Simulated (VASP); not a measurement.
VASP runs on MnAs (space group P6_3/mmc) share one base input (PBEsol GGA, plane waves, VASP's PBE PAW potentials (set 64)) and change the settings named in each case.

File KPOINTS:
```
Automatic mesh
0
Gamma
5 5 3
0 0 0
```

### POSCAR
```
MnAs
5.70
  0.3263157895  -0.5651954386   0.0000000000
  0.3263157895   0.5651954386   0.0000000000
  0.0000000000   0.0000000000   1.0000000000
Mn As
2 2
Cartesian
  0.0000000000   0.0000000000   0.5000000000
  0.0000000000   0.0000000000   0.0000000000
  0.3263157895   0.1883988563   0.2500000000
  0.3263157895  -0.1883988563   0.7500000000
```

### INCAR
```
ALGO  =  Normal
EDIFF  =  1E-6
ENCUT  =  300
GGA  =  PS
ISIF  =  2
ISMEAR  =  -1
ISPIN  =  2
LASPH  =  .TRUE.
LCHARG  =  .FALSE.
LMAXMIX  =  4
LORBIT  =  11
LREAL  =  .FALSE.
LWAVE  =  .FALSE.
MAGMOM  =  3.5 3.5 0.0 0.0
NELM  =  100
PREC  =  Accurate
SIGMA  =  0.1
SYSTEM  =  MnAs
```

POTCAR, in this order: Mn_pv As (PBE.64 set). Program: vasp_std.

```json
[
 {"change": "base run", "E(σ→0) (eV/atom)": "-7.5526", "pressure (GPa)": "-8.39", "−TS (eV)": "-0.0945"},
 {"change": "GGA removed, POTCAR Mn_pv As (LDA.64 set)", "E(σ→0) (eV/atom)": "-7.7245", "pressure (GPa)": "…", "−TS (eV)": "…"},
 {"change": "GGA_COMPAT = .FALSE., ISPIN removed, LNONCOLLINEAR = .TRUE., LSORBIT = .TRUE., MAGMOM = 0.0 0.0 3.5 0.0 0.0 3.5 0.0 0.0 0.0 0.0 0.0 0.0, program vasp_ncl", "E(σ→0) (eV/atom)": "-7.5658", "pressure (GPa)": "-8.39", "−TS (eV)": "…"},
 {"change": "KPOINTS 1×1×1 Γ-centred mesh", "E(σ→0) (eV/atom)": "-5.0500", "pressure (GPa)": "-14.91", "−TS (eV)": "-0.2691"}
]
```

**Question.** What belongs in the gaps?

**Answer.** 
- GGA_COMPAT = .FALSE., ISPIN removed, LNONCOLLINEAR = .TRUE., LSORBIT = .TRUE., MAGMOM = 0.0 0.0 3.5 0.0 0.0 3.5 0.0 0.0 0.0 0.0 0.0 0.0, program vasp_ncl, −TS (eV): -0.0949
- GGA removed, POTCAR Mn_pv As (LDA.64 set), pressure (GPa): -15.06
- GGA removed, POTCAR Mn_pv As (LDA.64 set), −TS (eV): -0.1249

Energies of different potentials or functionals have different zeros.  At 300 eV the pressure can carry a Pulay error.

Left out are runs that ran out of time, are held back, or changed the cell or the kind of run, fixed moments of cells without a moment, rows past the twelfth, gaps on odd meshes, pressures of charged cells and columns that move by less than the noise.

The structure is a typed MnAs crystal. The cell was not relaxed at this level.
